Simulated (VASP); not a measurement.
All values below come from r2SCAN meta-GGA, VASP's PBE PAW potentials (set 64) (plane waves; VASP).

Gaps are without spin-orbit coupling. The MgO here is a hypothetical open polymorph, not rock salt, and the HfO2 is the cubic fluorite phase, not the monoclinic ground state.

### Question
Order these relaxed crystals by band gap, smallest first: Mg2ZnO3, P-3m1 (164); MgO, Pm-3n (223); HfO2, Fm-3m (225); Li2HfN2, P-3m1 (164).

### Answer
Li2HfN2, P-3m1 (164) (2.33 eV), MgO, Pm-3n (223) (3.40 eV), Mg2ZnO3, P-3m1 (164) (3.89 eV), HfO2, Fm-3m (225) (4.36 eV)
